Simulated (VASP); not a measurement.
VO (space group Fm-3m): the measured cell of entry 1539156 of the Crystallography Open Database is

```xyz
2
Lattice="0.0000 2.0339 2.0339 2.0339 0.0000 2.0339 2.0339 2.0339 0.0000" Properties=species:S:1:pos:R:3 pbc="T T T"
O      0.0000     0.0000     0.0000
V      2.0339     2.0339     2.0339
```

The numbers are results of r2SCAN meta-GGA, VASP's PBE PAW potentials (set 64) (plane waves; VASP 6.6.1), not measurements. Run with 520 eV cut-off, 16×16×16 Γ-centred mesh, tetrahedra with Blöchl corrections, potentials O V_sv.

The calculation is for a static lattice at zero pressure; the measurement, whose temperature isn't given here, holds thermal and zero-point expansion. The entry's conditions were not checked, so it may have been measured under pressure.

The moments were started parallel, and other spin orders were not tried in this run.

How far does the relaxed conventional cell lie from the measured one?

```json
[
 {"": "a (Å)", "measured": "4.068", "computed": "4.372", "difference": "+7.5 %"},
 {"": "V (Å³/atom)", "measured": "8.41", "computed": "10.44", "difference": "+24.1 %"}
]
```

The structure comes from a measured VO entry (Fm-3m) of the Crystallography Open Database, whose conditions weren't checked. It was relaxed first, which changed the volume by +24 %. Symmetry was kept, so distortions that lower it aren't found.
